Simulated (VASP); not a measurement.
Computed with PBE GGA, VASP's PBE PAW potentials (set 64) (plane waves; VASP).

The input files of a VASP run:

**KPOINTS**
```
Regular mesh
0
Gamma
  5 5 5
```

**INCAR**
```
ALGO = Normal
EDIFF = 1E-6
ENCUT = 400
GGA = PE
ISIF = 2
ISMEAR = 0
LASPH = .True.
LCHARG = .False.
LMAXMIX = 4
LREAL = .False.
LWAVE = .False.
NBANDS = 11
NELM = 100
PREC = Accurate
SIGMA = 0.05
SYSTEM = Mg2Sn
```

**POSCAR**
```
Mg2Sn
1
    0.0000000000     3.4476000000     3.4476000000
    3.4476000000     0.0000000000     3.4476000000
    3.4476000000     3.4476000000     0.0000000000
Mg Sn
2 1
Direct
  0.2500000000   0.2500000000   0.2500000000
  0.7500000000   0.7500000000   0.7500000000
  0.0000000000   0.0000000000   0.0000000000
```

POTCAR, in this order: Mg Sn_d (PBE.64 set). Program: vasp_std.

The run wrote:

OSZICAR:
```
       N       E                     dE             d eps       ncg     rms          rms(c)
DAV:   1     0.730938164132E+02    0.73094E+02   -0.78811E+03   220   0.144E+03
DAV:   2    -0.183938077655E+01   -0.74933E+02   -0.72994E+02   220   0.277E+02
DAV:   3    -0.752944015267E+01   -0.56901E+01   -0.56629E+01   259   0.829E+01
DAV:   4    -0.766310516117E+01   -0.13367E+00   -0.13363E+00   260   0.142E+01
DAV:   5    -0.766670004876E+01   -0.35949E-02   -0.35948E-02   269   0.220E+00    0.317E+00
DAV:   6    -0.740666536794E+01    0.26003E+00   -0.36720E-01   247   0.288E+00    0.179E+00
DAV:   7    -0.734656342965E+01    0.60102E-01   -0.25374E-01   232   0.369E+00    0.486E-01
DAV:   8    -0.734794340129E+01   -0.13800E-02   -0.23056E-02   250   0.218E+00    0.168E-01
DAV:   9    -0.734817954508E+01   -0.23614E-03   -0.44353E-03   238   0.741E-01    0.616E-02
DAV:  10    -0.734806043772E+01    0.11911E-03   -0.35049E-04   244   0.122E-01    0.221E-02
DAV:  11    -0.734806194196E+01   -0.15042E-05   -0.91692E-05   234   0.991E-02    0.139E-02
DAV:  12    -0.734806718425E+01   -0.52423E-05   -0.28166E-05   246   0.302E-02    0.896E-03
DAV:  13    -0.734806681194E+01    0.37231E-06   -0.11415E-06   184   0.116E-02
   1 F= -.73480668E+01 E0= -.73473897E+01  d E =-.135432E-02
```

File OUTCAR:
```
------------------------ aborting loop because EDIFF is reached ----------------------------------------
  FORCE on cell =-STRESS in cart. coord.  units (eV):
  Direction    XX          YY          ZZ          XY          YZ          ZX
  --------------------------------------------------------------------------------------
  Total       -0.7212204     -0.7212204     -0.7212204      0.0000000     -0.0000000     -0.0000000
  in kB      -14.0993139    -14.0993139    -14.0993139      0.0000000     -0.0000000     -0.0000000
  external PRESSURE =     -14.0993139 kB  Pullay stress =       0.0000000 kB
  volume of cell :       81.96
      direct lattice vectors                 reciprocal lattice vectors
     0.000000000  3.447600000  3.447600000    -0.145028426  0.145028426  0.145028426
     3.447600000  0.000000000  3.447600000     0.145028426 -0.145028426  0.145028426
     3.447600000  3.447600000  0.000000000     0.145028426  0.145028426 -0.145028426
  FREE ENERGIE OF THE ION-ELECTRON SYSTEM (eV)
  ---------------------------------------------------
  free  energy   TOTEN  =        -7.3480668119 eV

  energy  without entropy=       -7.3467124900  energy(sigma->0) =       -7.34738965
```
(Selected blocks of OUTCAR.)

File OUTCAR:
```
 val. band max:        3.5102988846   @ k =   0.2000   0.0000   0.0000

 cond. band min:       3.7457349440   @ k =   0.4000   0.4000   0.0000


 Fermi energy:         3.7457332794

 k-point     1 :       0.0000    0.0000    0.0000
  band No.  band energies     occupation
      1     -17.0646      2.00000
      2     -17.0646      2.00000
      3     -17.0646      2.00000
      4     -17.0322      2.00000
      5     -17.0322      2.00000
      6      -4.9610      2.00000
      7       3.8857      0.00008
      8       3.8857      0.00008
      9       3.8857      0.00008
     10       4.9744      0.00000
     11       5.9392      0.00000

 k-point     2 :       0.2000    0.0000    0.0000
  band No.  band energies     occupation
      1     -17.0644      2.00000
      2     -17.0637      2.00000
      3     -17.0637      2.00000
      4     -17.0321      2.00000
      5     -17.0321      2.00000
      6      -4.6634      2.00000
      7       1.6363      2.00000
      8       3.5103      2.00000
      9       3.5103      2.00000
     10       4.9050      0.00000
     11       6.4204      0.00000

 k-point     3 :       0.4000    0.0000    0.0000
  band No.  band energies     occupation
      1     -17.0641      2.00000
      2     -17.0623      2.00000
      3     -17.0623      2.00000
      4     -17.0318      2.00000
      5     -17.0318      2.00000
      6      -3.9703      2.00000
      7      -0.3917      2.00000
      8       3.1347      2.00000
      9       3.1347      2.00000
     10       4.3880      0.00000
     11       6.1379      0.00000

 k-point     4 :       0.2000    0.2000    0.0000
  band No.  band energies     occupation
      1     -17.0655      2.00000
      2     -17.0628      2.00000
      3     -17.0628      2.00000
      4     -17.0327      2.00000
      5     -17.0314      2.00000
      6      -4.5622      2.00000
      7       1.8544      2.00000
      8       2.8488      2.00000
      9       2.8488      2.00000
...
```

Unless said otherwise, spin-orbit coupling is left out, though it shifts the bands of the heavy elements here.

The compound is Mg2Sn in the antifluorite structure. The cell was not relaxed at this level. The k-mesh is coarse (spacing up to 0.32 per Å, 2π included), so the numbers may not be converged in it. The run is one of a series of settings (NBANDS = 11 against the base run), some of them coarse on purpose.
